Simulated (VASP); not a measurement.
# TaRh3 in VASP: a series of runs

One slab, TaRh3, is run at these levels: PBE; tasks: single point.

Everything below comes from runs of VASP 6.6.1. Logs are shortened: lines on timing, memory, paths and dates and some standing lists are left out, and cuts for length are marked.

## Step 1: The slab as given

The cell holds a slab with vacuum, 4 atoms: a = 5.539 Å, b = 3.979 Å, c = 12.295 Å, α = 90.00°, β = 90.00°, γ = 90.62°.

The cell was built by a generator and needn't be a form met in nature.

## Step 2: Single point, PBE

INCAR

```
PREC = Accurate
ENCUT = 520
EDIFF = 1E-6
ISMEAR = 0
SIGMA = 0.1
LREAL = F
LASPH = T
NELM = 100
ALGO = Fast
ISIF = 2
LWAVE = F
LCHARG = F
GGA = PE
NBANDS = 36
ISYM = 0
```

KPOINTS

```
regular mesh
0
Gamma
  3 4 2
```

POSCAR

```
TaRh3
1.0
    5.5385110000      0.0000000000      0.0000000000
   -0.0429920000      3.9788080000      0.0000000000
    0.0000000000      0.0000000000     12.2946090000
Rh Ta
3 1
Direct
    0.8645364548      0.4650787371      0.0716820681
    0.0635019027      0.0450313260      0.1693574802
    0.3814297345      0.4698962604      0.0632349512
    0.6059268302      0.0525775559      0.1687445286
```

Potentials or basis: VASP PAW PBE potentials, release 64 (Rh_pv, Ta_pv).

Run with:

```
> cat potpaw_PBE.64/Rh_pv/POTCAR potpaw_PBE.64/Ta_pv/POTCAR > POTCAR
> mpirun -np 1 vasp_std > vasp.out
```

OUTCAR:

```text
PREC = Accurate
   ENCUT = 520
   EDIFF = 1E-6
   ISMEAR = 0
   LREAL = F
   LASPH = T
   NELM = 100
   ISIF = 2
   GGA = PE
   ISYM = 0

 ion  position               nearest neighbor table
   1  0.865  0.465  0.072-   2 2.34   4 2.47   3 2.68   2 2.82   3 2.86   4 3.00
   2  0.064  0.045  0.169-   1 2.34   4 2.53   3 2.76   1 2.82   4 3.00   3 3.18
   3  0.381  0.470  0.063-   4 2.46   1 2.68   2 2.76   1 2.86   4 2.92   2 3.18
   4  0.606  0.053  0.169-   3 2.46   1 2.47   2 2.53   3 2.92   1 3.00   2 3.00

IMPORTANT INFORMATION: All symmetrisations will be switched off!
NOSYMM: (Re-)initialisation of all symmetry stuff for point group C_1.

----------------------------------------------------------------------------------------

                                     Primitive cell

  volume of cell :     270.9323

  direct lattice vectors                    reciprocal lattice vectors
     5.538511000  0.000000000  0.000000000     0.180553943  0.001950930  0.000000000
    -0.042992000  3.978808000  0.000000000     0.000000000  0.251331555  0.000000000
     0.000000000  0.000000000 12.294609000     0.000000000  0.000000000  0.081336462

  length of vectors
     5.538511000  3.979040263 12.294609000     0.180564483  0.251331555  0.081336462

  position of ions in fractional coordinates (direct lattice)
     0.864536455  0.465078737  0.071682068
     0.063501903  0.045031326  0.169357480
     0.381429735  0.469896260  0.063234951
     0.605926830  0.052577556  0.168744529

  ion indices of the primitive-cell ions
   primitive index   ion index
                 1           1
                 2           2
                 3           3
                 4           4

----------------------------------------------------------------------------------------

 KPOINTS: regular mesh

Automatic generation of k-mesh.
 Grid dimensions read from file:
 generate k-points for:    3    4    2

 Generating k-lattice:

  Cartesian coordinates                     Fractional coordinates (reciprocal lattice)
     0.060184648  0.000650310  0.000000000     0.333333333 -0.000000000  0.000000000
     0.000000000  0.062832889  0.000000000     0.000000000  0.250000000  0.000000000
     0.000000000  0.000000000  0.040668231     0.000000000  0.000000000  0.500000000

  Length of vectors
     0.060188161  0.062832889  0.040668231

  Shift w.r.t. Gamma in fractional coordinates (k-lattice)
     0.000000000  0.000000000  0.000000000

 Subroutine IBZKPT returns following result:
 ===========================================

 Found     14 irreducible k-points:

 Following reciprocal coordinates:
            Coordinates               Weight
  0.000000  0.000000  0.000000      1.000000
  0.333333  0.000000  0.000000      2.000000
  0.000000  0.250000  0.000000      2.000000
  0.333333  0.250000  0.000000      2.000000
 -0.333333  0.250000  0.000000      2.000000
  0.000000  0.500000  0.000000      1.000000
  0.333333  0.500000  0.000000      2.000000
  0.000000  0.000000  0.500000      1.000000
  0.333333  0.000000  0.500000      2.000000
  0.000000  0.250000  0.500000      2.000000
  0.333333  0.250000  0.500000      2.000000
 -0.333333  0.250000  0.500000      2.000000
  0.000000  0.500000  0.500000      1.000000
  0.333333  0.500000  0.500000      2.000000
   k-points           NKPTS =     14   k-points in BZ     NKDIM =     14   number of bands    NBANDS=     36
   number of dos      NEDOS =    301   number of ions     NIONS =      4
   total plane-waves  NPLWV = 120960
   dimension x,y,z NGX =    42 NGY =   30 NGZ =   96
   dimension x,y,z NGXF=    84 NGYF=   60 NGZF=  192
   ions per type =               3   1
   NGX,Y,Z   is equivalent  to a cutoff of  12.61, 12.53, 12.98 a.u.
   NGXF,Y,Z  is equivalent  to a cutoff of  25.21, 25.07, 25.96 a.u.
 SYSTEM =  unknown system
   PREC   = accura    normal or accurate (medium, high low for compatibility)
   ISTART =      0    job   : 0-new  1-cont  2-samecut
   ICHARG =      2    charge: 1-file 2-atom 10-const
   ISPIN  =      1    spin polarized calculation?
   LNONCOLLINEAR =      F non collinear calculations
   LSORBIT =      F    spin-orbit coupling
   LASPH  =      T    aspherical Exc in radial PAW
   ENCUT  =  520.0 eV  38.22 Ry    6.18 a.u.  10.30  7.40 22.86*2*pi/ulx,y,z
   NELM   =    100;   NELMIN=  2; NELMDL= -5     # of ELM steps
   EDIFF  = 0.1E-05   stopping-criterion for ELM
   LREAL  =      F    real-space projection
   EDIFFG = 0.1E-04   stopping-criterion for IOM
   NSW    =      0    number of steps for IOM
   IBRION =     -1    ionic relax: 0-MD 1-quasi-New 2-CG
   NFREE  =      0    steps in history (QN), initial steepest desc. (CG)
   ISIF   =      2    stress and relaxation
   ISYM   =      0    0-nonsym 1-usesym 2-fastsym
   POTIM  = 0.5000    time-step for ionic-motion
   TEBEG  =    0.0;   TEEND  =   0.0 temperature during run
   PSTRESS=    0.0 pullay stress
   NELECT =      56.0000    total number of electrons
   NUPDOWN=      -1.0000    fix difference up-down
   EMIN   =  10.00;   EMAX   =-10.00  energy-range for DOS
   EFERMI =   0.00;   METHOD = LEGACY
   ISMEAR =     0;   SIGMA  =   0.10  broadening in eV -4-tet -1-fermi 0-gaus
   EFERMI_NEDOS =   21; number of points for ismear=-14 and -15
   IALGO  =     68    algorithm
   IMIX   =      4    mixing-type and parameters
     AMIX     =   0.40;   BMIX     =  1.00
     AMIX_MAG =   1.60;   BMIX_MAG =  1.00
  volume/ion in A,a.u.               =      67.73       457.09
  Fermi-wavevector in a.u.,A,eV,Ry     =   0.967945  1.829150 12.747532  0.936917
  Thomas-Fermi vector in A             =   2.097873
   LORBIT       =      0    0 simple, 1 ext, 2 COOP (PROOUT), +10 PAW based schemes
   GGA     = PE    functional components
   LHFCALC =     F    Hartree Fock is set to
   AEXX    =    0.0000 exact exchange contribution
   IVDW    =     0    specifies the selected vdW correction
   LEPSILON=     F    determine dielectric tensor
   LRPA    =     F    only Hartree local field effects (RPA)
 non-spin polarized calculation
 RMM-DIIS sequential band-by-band and
 Gauss-broadening in eV      SIGMA  =   0.10
  energy-cutoff  :      520.00
  volume of cell :      270.93
 maximum number of plane-waves:      7342
 NGX is ok and might be reduce to    42
   NGX = 21   NGY = 15   NGZ = 45

 number of electron      55.9999996 magnetization

 Free energy of the ion-electron system (eV)
  ---------------------------------------------------
  ext. energy  EPLUGINS =         0.00000000
  ---------------------------------------------------
  free energy    TOTEN  =       -28.07878583 eV

  energy without entropy =      -28.04308674  energy(sigma->0) =      -28.06093629

 E-fermi :  -1.0477     XC(G=0):  -4.6506

 val. band max:       -1.0503088613   @ k =  -0.3333   0.2500   0.0000
 cond. band min:      -1.0091578949   @ k =   0.3333   0.2500   0.0000
 fundamental gap:      0.0411509664
 Fermi energy:        -1.0477071339

 k-point     1 :       0.0000    0.0000    0.0000
  band No.  band energies     occupation
      1     -47.6023      2.00000
      2     -47.2947      2.00000
      3     -47.0621      2.00000
      4     -47.0240      2.00000
      5     -46.9278      2.00000
      6     -46.8011      2.00000
[... 28 lines left out ...]
     35       2.1718      0.00000
     36       2.4525      0.00000

 k-point     2 :       0.3333    0.0000    0.0000
  band No.  band energies     occupation
      1     -47.6000      2.00000
      2     -47.2598      2.00000
      3     -47.0622      2.00000
      4     -47.0222      2.00000
      5     -46.9284      2.00000
      6     -46.8533      2.00000
[... 28 lines left out ...]
     35       1.1514      0.00000
     36       2.3525      0.00000

 k-point     3 :       0.0000    0.2500    0.0000
  band No.  band energies     occupation
      1     -47.6063      2.00000
      2     -47.3018      2.00000
      3     -47.0676      2.00000
      4     -47.0089      2.00000
      5     -46.9453      2.00000
      6     -46.7909      2.00000
[... 28 lines left out ...]
     35       2.1270      0.00000
     36       2.5436      0.00000

 k-point     4 :       0.3333    0.2500    0.0000
  band No.  band energies     occupation
      1     -47.6036      2.00000
      2     -47.2671      2.00000
      3     -47.0681      2.00000
      4     -47.0056      2.00000
      5     -46.9489      2.00000
      6     -46.8509      2.00000
[... 28 lines left out ...]
     35       1.5052      0.00000
     36       2.8484      0.00000

 k-point     5 :      -0.3333    0.2500    0.0000
  band No.  band energies     occupation
      1     -47.6039      2.00000
      2     -47.2670      2.00000
      3     -47.0587      2.00000
      4     -47.0207      2.00000
      5     -46.9418      2.00000
      6     -46.8527      2.00000
[... 28 lines left out ...]
     35       1.4689      0.00000
     36       2.8934      0.00000

 k-point     6 :       0.0000    0.5000    0.0000
  band No.  band energies     occupation
      1     -47.6100      2.00000
      2     -47.3091      2.00000
      3     -47.0704      2.00000
      4     -46.9885      2.00000
      5     -46.9690      2.00000
      6     -46.7825      2.00000
[... 28 lines left out ...]
     35       1.5683      0.00000
     36       2.7167      0.00000

 k-point     7 :       0.3333    0.5000    0.0000
  band No.  band energies     occupation
      1     -47.6073      2.00000
      2     -47.2744      2.00000
      3     -47.0647      2.00000
      4     -47.0025      2.00000
      5     -46.9617      2.00000
      6     -46.8507      2.00000
[... 28 lines left out ...]
     35       1.6371      0.00000
     36       2.0781      0.00000

 k-point     8 :       0.0000    0.0000    0.5000
  band No.  band energies     occupation
      1     -47.6023      2.00000
      2     -47.2947      2.00000
      3     -47.0621      2.00000
      4     -47.0240      2.00000
      5     -46.9278      2.00000
      6     -46.8011      2.00000
[... 28 lines left out ...]
     35       2.1761      0.00000
     36       2.8819      0.00000

 k-point     9 :       0.3333    0.0000    0.5000
  band No.  band energies     occupation
      1     -47.6000      2.00000
      2     -47.2598      2.00000
      3     -47.0622      2.00000
      4     -47.0222      2.00000
      5     -46.9284      2.00000
      6     -46.8533      2.00000
[... 28 lines left out ...]
     35       1.1513      0.00000
     36       2.3413      0.00000

 k-point    10 :       0.0000    0.2500    0.5000
  band No.  band energies     occupation
      1     -47.6063      2.00000
      2     -47.3018      2.00000
      3     -47.0676      2.00000
      4     -47.0089      2.00000
      5     -46.9453      2.00000
      6     -46.7909      2.00000
[... 28 lines left out ...]
     35       2.1435      0.00000
     36       2.5476      0.00000

 k-point    11 :       0.3333    0.2500    0.5000
  band No.  band energies     occupation
      1     -47.6036      2.00000
      2     -47.2671      2.00000
      3     -47.0681      2.00000
      4     -47.0056      2.00000
      5     -46.9489      2.00000
      6     -46.8509      2.00000
[... 28 lines left out ...]
     35       1.4969      0.00000
     36       2.8444      0.00000

 k-point    12 :      -0.3333    0.2500    0.5000
  band No.  band energies     occupation
      1     -47.6039      2.00000
      2     -47.2670      2.00000
      3     -47.0587      2.00000
      4     -47.0207      2.00000
      5     -46.9418      2.00000
      6     -46.8527      2.00000
[... 28 lines left out ...]
     35       1.4603      0.00000
     36       2.8959      0.00000

 k-point    13 :       0.0000    0.5000    0.5000
  band No.  band energies     occupation
      1     -47.6100      2.00000
      2     -47.3091      2.00000
      3     -47.0704      2.00000
      4     -46.9885      2.00000
      5     -46.9690      2.00000
      6     -46.7825      2.00000
[... 28 lines left out ...]
     35       1.5672      0.00000
     36       2.6575      0.00000

 k-point    14 :       0.3333    0.5000    0.5000
  band No.  band energies     occupation
      1     -47.6073      2.00000
      2     -47.2744      2.00000
      3     -47.0647      2.00000
      4     -47.0025      2.00000
      5     -46.9617      2.00000
      6     -46.8507      2.00000
[... 28 lines left out ...]
     35       1.6372      0.00000
     36       2.0778      0.00000

------------------------ aborting loop because EDIFF is reached ----------------------------------------

  FORCE on cell =-STRESS in cart. coord.  units (eV):
  Direction    XX          YY          ZZ          XY          YZ          ZX
  --------------------------------------------------------------------------------------
  -------------------------------------------------------------------------------------
  Total       -5.3950532     -8.7218941     -2.2489576     -2.2752147     -3.8453268      1.8150667
  in kB      -31.9040330    -51.5775449    -13.2993718    -13.4546451    -22.7396152     10.7335265
  external PRESSURE =     -32.2603166 kB  Pullay stress =       0.0000000 kB

 VOLUME and BASIS-vectors are now :
 -----------------------------------------------------------------------------
  energy-cutoff  :      520.00
  volume of cell :      270.93
      direct lattice vectors                 reciprocal lattice vectors
     5.538511000  0.000000000  0.000000000     0.180553943  0.001950930  0.000000000
    -0.042992000  3.978808000  0.000000000     0.000000000  0.251331555  0.000000000
     0.000000000  0.000000000 12.294609000     0.000000000  0.000000000  0.081336462

 POSITION                                       TOTAL-FORCE (eV/Angst)
 -----------------------------------------------------------------------------------
      4.76825      1.85046      0.88130        -1.118866      2.462742     -0.046111
      0.34977      0.17917      2.08218         1.856139     -2.490052      0.162028
      2.09235      1.86963      0.77745        -0.359093      0.683905      1.751155
      3.35367      0.20920      2.07465        -0.378180     -0.656594     -1.867073
 -----------------------------------------------------------------------------------
    total drift:                                0.000472      0.000079     -0.000203

  FREE ENERGIE OF THE ION-ELECTRON SYSTEM (eV)
  ---------------------------------------------------
  free  energy   TOTEN  =       -28.0787858329 eV

  energy  without entropy=      -28.0430867446  energy(sigma->0) =      -28.06093629
```

It took 3.8 min on 1 thread of Intel Xeon 6975P-C (Granite Rapids), shared host; peak memory 0.39 GiB.

What came out:

```
Free energy            : -28.0788 eV
Largest force          : 3.110 eV/Å
Band gap on the k mesh : none (metal or under the smearing width)
```

Forces on the atoms (eV/Å):
```
Rh  -1.119  2.463 -0.046
Rh   1.856 -2.490  0.162
Rh  -0.359  0.684  1.751
Ta  -0.378 -0.657 -1.867
```

Levels at points of the mesh, in eV from the Fermi level:
| k point | band 24 | band 25 | band 26 | band 27 | band 28 | band 29 | band 30 | band 31 | band 32 | band 33 |
| --- | --- | --- | --- | --- | --- | --- | --- | --- | --- | --- |
| (0.00, 0.00, 0.00) | -0.82 | -0.69 | -0.54 | -0.31 | -0.03 | 0.09 | 0.21 | 0.90 | 1.85 | 1.91 |
| (0.00, 0.50, 0.00) | -1.12 | -0.87 | -0.61 | -0.39 | -0.20 | 0.40 | 0.57 | 1.54 | 1.77 | 2.24 |
| (0.00, 0.00, 0.50) | -0.82 | -0.69 | -0.54 | -0.31 | -0.03 | 0.08 | 0.21 | 0.91 | 1.85 | 1.91 |
| (0.00, 0.50, 0.50) | -1.12 | -0.87 | -0.61 | -0.39 | -0.20 | 0.40 | 0.57 | 1.54 | 1.77 | 2.24 |

Caveat: the k mesh is coarse (spacing up to 0.39 Å⁻¹), so the values aren't converged. The run has no spin-orbit coupling, so splittings on Ta are missing.

(Continued in part 2 of 2.)
